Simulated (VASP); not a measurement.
All values below come from PBE GGA, VASP's PBE PAW potentials (set 64) (plane waves; VASP 6.6.1).

A VASP calculation is set up with these files.

### INCAR
```
# general
SYSTEM =NbC(110) slab
PREC   =Normal
ENCUT  =450
LREAL  =Auto
LASPH  =T

# electronic loop
EDIFF  =1E-5
NELM   =100
NELMIN =4
ALGO   =Normal
LMAXMIX=4

# smearing
ISMEAR =1
SIGMA  =0.1

# functional
GGA    =PE

# ions
IBRION =2
NSW    =120
ISIF   =2
EDIFFG =-0.03

# output
LWAVE  =T
LCHARG =F

# other
LDIPOL =T
IDIPOL =3
DIPOL  =0.5 0.5 0.5
```

File POSCAR:
```
NbC(110) slab
1
    3.1696792335     0.0000000000     0.0000000000
    0.0000000000     4.4826038027    -0.0000000000
   -0.0000000000    -0.0000000000    30.8906928129
Nb C
10 10
Direct
  0.0000000000   0.0000000000   0.2748300577
  0.5000000000   0.5000000000   0.3172868986
  0.0000000000   0.0000000000   0.3705064284
  0.5000000000   0.5000000000   0.4236438037
  0.0000000000   0.0000000000   0.4751493573
  0.5000000000   0.5000000000   0.5248506427
  0.0000000000   0.0000000000   0.5763561963
  0.5000000000   0.5000000000   0.6294935716
  0.0000000000   0.0000000000   0.6827131014
  0.5000000000   0.5000000000   0.7251699423
  0.5000000000   0.0000000000   0.3190661230
  0.0000000000   0.5000000000   0.2686605837
  0.5000000000   0.0000000000   0.4224181596
  0.0000000000   0.5000000000   0.3719377677
  0.5000000000   0.0000000000   0.5257914013
  0.0000000000   0.5000000000   0.4742085987
  0.5000000000   0.0000000000   0.6280622323
  0.0000000000   0.5000000000   0.5775818404
  0.5000000000   0.0000000000   0.7313394163
  0.0000000000   0.5000000000   0.6809338770
```

File KPOINTS:
```
Automatic mesh
0
Gamma
9 6 1
0 0 0
```

POTCAR, in this order: Nb_sv C (PBE.64 set). Program: vasp_std.

Q: What does the run give for the energy per atom (σ→0), band gap (on the k-mesh)?

A: 
```
Quantity                                                    Result
------------------------  ----------------------------------------
energy per atom (σ→0)                              -10.007 eV/atom
band gap (on the k-mesh)  none (metal, semimetal or under 0.01 eV)
```

### OSZICAR
```
...
   4 F= -.20013161E+03 E0= -.20013047E+03  d E =-.245841E-02
       N       E                     dE             d eps       ncg     rms          rms(c)
DAV:   1    -0.200130933212E+03    0.68498E-03   -0.17439E-01  4732   0.187E+00    0.785E-02
DAV:   2    -0.200132230340E+03   -0.12971E-02   -0.12052E-02  5258   0.466E-01    0.807E-02
DAV:   3    -0.200132086617E+03    0.14372E-03   -0.24990E-03  6040   0.229E-01    0.592E-02
DAV:   4    -0.200131965098E+03    0.12152E-03   -0.45835E-04  5528   0.103E-01    0.292E-02
DAV:   5    -0.200131973939E+03   -0.88406E-05   -0.90566E-05  5024   0.471E-02
   5 F= -.20013197E+03 E0= -.20013104E+03  d E =-.360300E-03
```

The cell is a thin slab with vacuum, built from NbC (rock salt): (110) face.
